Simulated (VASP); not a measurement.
Here is the system:

```xyz
4
Lattice="3.1286 0.0000 0.0000 -1.5643 2.7094 0.0000 0.0000 0.0000 5.0170" Properties=species:S:1:pos:R:3 pbc="T T T"
Al     1.5861     0.9145     2.5302
Al    -0.0324     1.8206     5.0207
N      1.5683     0.8825     4.3924
N      0.0067     1.8013     1.9035
```

Computed with PBE GGA, VASP's PBE PAW potentials (set 64) (plane waves; VASP 6.6.1). Settings: 400 eV cut-off, 10×10×6 Γ-centred mesh, Gaussian smearing of 0.010 eV, potentials Al N.

At this cut-off the stress carries a Pulay error, which pulls relaxed volumes low.

Q: Give the stress tensor in GPa (positive for a compressed cell).

A: 
```
-5.03   1.33   0.24
 1.33  -3.81  -0.98
 0.24  -0.98  -0.22
```
The pressure is its mean diagonal, -3.02 GPa.

The structure comes from a computed database's AlN entry; how it stands against other phases isn't given here. The cell was not relaxed at this level, atoms are displaced from their ideal sites.
